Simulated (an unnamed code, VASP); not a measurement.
# KMgCO3F in two plane-wave programs, part 3 of 3

One calculation is typed for both programs; each brings its own data sets. How far apart do they land? The cell is generated by rule, not measured, and may not be a known phase. The cell is taken from a series of runs on this material, whose earlier steps may have relaxed, scaled, displaced or heated it; both programs get it as it stands.

VASP 6.6.1 and the unnamed code.

So far: VASP: relaxation of cell and atoms, PBEsol, pair 1; the unnamed code: relaxation of cell and atoms, PBEsol, pair 1; Comparison; VASP: relaxation of cell and atoms, PBEsol, pair 2; the unnamed code: relaxation of cell and atoms, PBEsol, pair 2; Differences.

### Step 8. The unnamed code: relaxation of cell and atoms, PBEsol, pair 3

Level of this step: the unnamed code beside VASP: Kohn-Sham DFT, plane waves, PBEsol (unnamed code).

The relaxed volume is the usual yardstick between codes: in a stiff, nearly cubic crystal its relative difference is about their pressure difference at one cell divided by the bulk modulus.

The cell is taken from a series of runs on this material, whose earlier steps may have relaxed, scaled, displaced or heated it; both programs get it as it stands.

input.yaml reads:

```yaml
crystal:
  lattice:
    - [4.9839611437, 2.814e-06, 0.0]
    - [-2.4919830089, 4.3162355549, 0.0]
    - [0.0, 0.0, 4.0280796067]
  atoms:
    - { symbol: K, position: [0.0, 0.0, 0.0] }
    - { symbol: Mg, position: [0.6666666667, 0.3333333333, 0.5] }
    - { symbol: C, position: [0.3333333333, 0.6666666667, 0.5] }
    - { symbol: O, position: [0.1848579096, 0.3697158192, 0.5] }
    - { symbol: O, position: [0.1848579096, 0.8151420904, 0.5] }
    - { symbol: O, position: [0.6302841808, 0.8151420904, 0.5] }
    - { symbol: F, position: [0.6666666667, 0.3333333333, 0.0] }
kpoints:
  mp_grid: { grid: [6, 6, 8] }
hamiltonian:
  xc: pbesol
  pseudopotentials: { kind: nc }
scf:
  occupations: { method: fixed }
output:
  forces: true
  stress: true
  eigenvalues: true
relax:
  adjacent_minimum: "off"
  f_tol: 0.001
  max_steps: 60
  cell: { stress_tol: 0.01 }
```

On the command line:

```
$ dft run input.yaml --threads 8 --pin off --max-ram 14336MiB --backend cpu --events-out ev --progress --plain --runs-dir out
```

Numbers of over 12 decimals in the logs are rounded to 6 here.

Output:

```text
[...]
Crystal: 7 atoms, lattice volume = 86.652 Å³
Basis set: ecut = 1142.878222 eV, 7601 PW (Γ), exchange–correlation on 120×120×90 points (8 copies of the dense FFT grid, shifted against one another)
Bands: 31, of which v1, the nominal top of the filled ones, is band 24 counted from 1 (23 counted from 0)
Symmetry: 12 space group operations
[...]
- [-2.492422, 4.316995, 0]
    - [0, 0, 4.026398]
  atoms:
    - { symbol: K, position: [4.341789998281206e-18, -3.172133068005074e-17, 0] }
    - { symbol: Mg, position: [0.666667, 0.333333, 0.500000] }
    - { symbol: C, position: [0.333333, 0.666667, 0.500000] }
    - { symbol: O, position: [0.184880, 0.369761, 0.500000] }
    - { symbol: O, position: [0.184880, 0.815120, 0.500000] }
    - { symbol: O, position: [0.630239, 0.815120, 0.500000] }
    - { symbol: F, position: [0.666667, 0.333333, 0] }
[key lines of the parts left out:]
SCF converged after 8 iterations
Free energy (F): -4613.912509 eV
Fermi energy:    4.597736 eV
P = ⅓ Tr σ = 0.0039 GPa (0.039 kbar)
```

Wall time 18 s (8 threads of Arm Neoverse V2, shared host); peak memory 1 GiB.

### Step 9. VASP: relaxation of cell and atoms, PBEsol, pair 3

The same cell, functional and mesh now go to VASP, with its own data sets.

INCAR reads:

```
SYSTEM = KMgCO3F
PREC = Accurate
ENCUT = 600
EDIFF = 1E-07
NELM = 120
ISMEAR = 0
SIGMA = 0.01
LREAL = .FALSE.
ALGO = Normal
GGA = PS
NBANDS = 27
LORBIT = 11
LWAVE = .FALSE.
LCHARG = .FALSE.
ISIF = 3
IBRION = 2
NSW = 80
EDIFFG = -0.005
LASPH = .TRUE.
GGA_COMPAT = .FALSE.
NELMIN = 4
EFERMI = MIDGAP
KPAR = 4
```

POSCAR reads:

```
KMgCO3F
1.0
    4.9839610000      0.0000030000      0.0000000000
   -2.4919830000      4.3162360000      0.0000000000
    0.0000000000      0.0000000000      4.0280800000
K Mg C O F
1 1 1 3 1
Direct
    0.0000000000      0.0000000000      0.0000000000
    0.6666666667      0.3333333333      0.5000000000
    0.3333333333      0.6666666667      0.5000000000
    0.1848578846      0.3697157691      0.5000000000
    0.1848578846      0.8151421154      0.5000000000
    0.6302842309      0.8151421154      0.5000000000
    0.6666666667      0.3333333333      0.0000000000
```

KPOINTS reads:

```
Automatic mesh
0
Gamma
6 6 8
0 0 0
```

Potentials, in the order of the species: K_sv, Mg, C, O and F (PBE family, release 64).

On the command line:

```
$ mpirun -np 4 vasp_std
```

Output:

```text
[... set-up lines as in an earlier step ...]
 entering main loop
       N       E                     dE             d eps       ncg     rms          rms(c)
DAV:   1     0.309206540079E+03    0.30921E+03   -0.23495E+04  1890   0.160E+03
DAV:   2    -0.306209196953E+02   -0.33983E+03   -0.32939E+03  2292   0.368E+02
DAV:   3    -0.490205817174E+02   -0.18400E+02   -0.18340E+02  2387   0.873E+01
DAV:   4    -0.495937869464E+02   -0.57321E+00   -0.57270E+00  3382   0.122E+01
[...]
DAV:  14    -0.454374107202E+02   -0.20453E-05   -0.31095E-06  2111   0.111E-02    0.157E-03
DAV:  15    -0.454374108970E+02   -0.17676E-06   -0.56030E-07  2297   0.555E-03    0.132E-03
DAV:  16    -0.454374108575E+02    0.39483E-07   -0.11466E-07  2053   0.260E-03
   1 F= -.45437411E+02 E0= -.45437411E+02  d E =-.454374E+02
[... from here on, the cycles between the ionic steps are left out ...]
   2 F= -.45415349E+02 E0= -.45415349E+02  d E =0.220623E-01
   3 F= -.45439386E+02 E0= -.45439386E+02  d E =-.197503E-02
   4 F= -.45439386E+02 E0= -.45439386E+02  d E =-.197487E-02
   5 F= -.45439444E+02 E0= -.45439444E+02  d E =-.580224E-04
   6 F= -.45439457E+02 E0= -.45439457E+02  d E =-.709902E-04
[...]
reached required accuracy - stopping structural energy minimisation
```

From OUTCAR (step 9):

```text
  Total        0.0164255      0.0164255     -0.0088068      0.0000000     -0.0000000      0.0000000
  in kB        0.3038491      0.3038492     -0.1629137      0.0000000     -0.0000000      0.0000000
  external PRESSURE =       0.1482615 kB  Pullay stress =       0.0000000 kB

 POSITION                                       TOTAL-FORCE (eV/Angst)
 -----------------------------------------------------------------------------------
      0.00000      0.00000      0.00000         0.000000     -0.000000     -0.000000
      2.49294      1.43930      2.01153         0.000000     -0.000000     -0.000000
     -0.00000      2.87861      2.01153         0.000000     -0.000000     -0.000000
     -0.00000      1.59268      2.01153         0.000000     -0.001929     -0.000000
     -1.11364      3.52157      2.01153        -0.001671      0.000965      0.000000
      1.11364      3.52157      2.01153         0.001671      0.000965      0.000000
      2.49294      1.43930      0.00000         0.000000     -0.000000     -0.000000
 -----------------------------------------------------------------------------------
    total drift:                               -0.000007      0.000021      0.000000

  FREE ENERGIE OF THE ION-ELECTRON SYSTEM (eV)
  ---------------------------------------------------
  free  energy   TOTEN  =       -45.4394567130 eV

  energy  without entropy=      -45.4394567130  energy(sigma->0) =      -45.43945671

[... 1 part as in an earlier step ...]

[... 3 further parts left out ...]
[key lines of the parts left out:]
E-fermi :   2.6670
```

### Step 10. Comparison

What differs besides the data sets and the points named for the pairs above, as far as they apply: the data sets hold 48 valence electrons in the unnamed code (on norm-conserving files, of PseudoDojo where its log says so) and 40 in VASP. Total energies have different zeros and are not compared.

Both answers:

| quantity | unnamed code | VASP | difference |
| --- | --- | --- | --- |
| volume (Å³) | 86.65 | 86.61 | +0.04 % |
| edge a after relaxation, in the typed setting (Å) | 4.985 | 4.986 | -0.02 % |
| edge c after relaxation, in the typed setting (Å) | 4.026 | 4.023 | +0.08 % |

### Step 11. Summary of results

```
difference in edge c after relaxation, in the typed setting (relaxation of cell and atoms, PBEsol, pair 1) : 0.27 %
difference in edge c after relaxation, in the typed setting (relaxation of cell and atoms, PBEsol, pair 2) : 0.14 %
difference in edge c after relaxation, in the typed setting (relaxation of cell and atoms, PBEsol, pair 3) : 0.082 %
```

**Reading.** The difference in edge c after relaxation, in the typed setting is 0.27 % (relaxation of cell and atoms, PBEsol, pair 1), within the 1.2 % picked in this series as the mark of a large difference, as far as the stopping tolerances let one tell. The data sets hold unlike numbers of valence electrons (48 in the unnamed code and 40 in VASP), so part of the differences may come from the potentials. 3 further pairs of this series are not shown here. Such differences can come from data sets, numerical settings and the points named under the comparisons, not from the functional's error against experiment.

[Lines on the potential files, build, host, timing and source positions are cut from VASP's logs without a mark.]

[Logs are printed without paths, hosts, clocks, repeated set-up lines and the standing remarks that a program may print on its own settings, such as how far it seeks lower states.]

[Hosts, paths, dates, database ids (printed as entryN), source tags and the programs' standing remarks are cut or masked in the printed files.]

[VASP runs that did not converge can be left out without a line of their own.]
